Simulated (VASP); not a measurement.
These are PBEsol GGA, VASP's PBE PAW potentials (set 64) (plane waves; VASP) values and carry that method's errors.

The input files of a VASP run:

File POSCAR:
```
PbI2
1
    4.7266230000     0.0000000000     0.0000000000
   -2.3633120000     4.0933760000     0.0000000000
    0.0000000000     0.0000000000     7.4362790000
Pb I
1 2
Direct
  0.0000000000   0.0000000000   0.0000000000
  0.6666670000   0.3333330000   0.7409500000
  0.3333330000   0.6666670000   0.2590500000
```

### KPOINTS
```
K-points
0
gamma
 3 3 2
```

### INCAR
```
! general
SYSTEM =PbI2
PREC   =Accurate
ENCUT  =300
LREAL  =.False.   ! projection in real space or not
LASPH  =.True.

! electronic loop
EDIFF  =1E-6
NELM   =100   ! most electronic steps
ALGO   =Normal   ! blocked Davidson
LMAXMIX=4   ! l cut-off of mixed one-centre charges

! smearing
ISMEAR =-1   ! Fermi-Dirac
SIGMA  =0.05

! functional
GGA    =PS   ! PBEsol

! ions
ISIF   =2

! output
LWAVE  =.False.
LCHARG =.False.
```

POTCAR, in this order: Pb_d I (PBE.64 set). Program: vasp_std.

The resulting files:

File OSZICAR:
```
       N       E                     dE             d eps       ncg     rms          rms(c)
DAV:   1     0.188107720377E+03    0.18811E+03   -0.89218E+03   216   0.866E+02
DAV:   2     0.464218129798E+01   -0.18347E+03   -0.17997E+03   296   0.282E+02
DAV:   3    -0.904688176271E+01   -0.13689E+02   -0.13629E+02   248   0.813E+01
DAV:   4    -0.946750679731E+01   -0.42063E+00   -0.42041E+00   318   0.216E+01
DAV:   5    -0.947036953118E+01   -0.28627E-02   -0.28627E-02   236   0.124E+00    0.302E+00
DAV:   6    -0.921163961951E+01    0.25873E+00   -0.65141E-01   264   0.522E+00    0.196E+00
DAV:   7    -0.919740386583E+01    0.14236E-01   -0.20131E-01   244   0.219E+00    0.969E-01
DAV:   8    -0.919877128997E+01   -0.13674E-02   -0.26050E-02   240   0.144E+00    0.206E-01
DAV:   9    -0.919850411480E+01    0.26718E-03   -0.54137E-03   234   0.508E-01    0.898E-02
DAV:  10    -0.919858869386E+01   -0.84579E-04   -0.50440E-04   232   0.170E-01    0.282E-02
DAV:  11    -0.919860813345E+01   -0.19440E-04   -0.62393E-05   234   0.458E-02    0.162E-02
DAV:  12    -0.919860782616E+01    0.30729E-06   -0.96408E-06   274   0.184E-02
   1 F= -.91986078E+01 E0= -.91986078E+01  d E =-.123222E-09
```

OUTCAR:
```
------------------------ aborting loop because EDIFF is reached ----------------------------------------
  FORCE on cell =-STRESS in cart. coord.  units (eV):
  Direction    XX          YY          ZZ          XY          YZ          ZX
  --------------------------------------------------------------------------------------
  Total       -2.1931316     -2.1931320     -2.2211400      0.0000003     -0.0000000     -0.0000000
  in kB      -24.4223241    -24.4223290    -24.7342210      0.0000030     -0.0000000     -0.0000000
  external PRESSURE =     -24.5262914 kB  Pullay stress =       0.0000000 kB
  volume of cell :      143.88
      direct lattice vectors                 reciprocal lattice vectors
     4.726623000  0.000000000  0.000000000     0.211567540  0.122148590  0.000000000
    -2.363312000  4.093376000  0.000000000     0.000000000  0.244297128  0.000000000
     0.000000000  0.000000000  7.436279000     0.000000000  0.000000000  0.134475858
  FREE ENERGIE OF THE ION-ELECTRON SYSTEM (eV)
  ---------------------------------------------------
  free  energy   TOTEN  =        -9.1986078262 eV

  energy  without entropy=       -9.1986078260  energy(sigma->0) =       -9.19860783
```
(Selected blocks of OUTCAR.)

At this cut-off the stress carries a Pulay error, which pulls relaxed volumes low.

The structure comes from a computed database's PbI2 entry; how it stands against other phases isn't given here. The cell was not relaxed at this level. The k-mesh is coarse (spacing up to 0.51 per Å, 2π included), so the numbers may not be converged in it. The run is one of a series of settings (KPOINTS 3×3×2 Γ-centred mesh against the base run), some of them coarse on purpose.
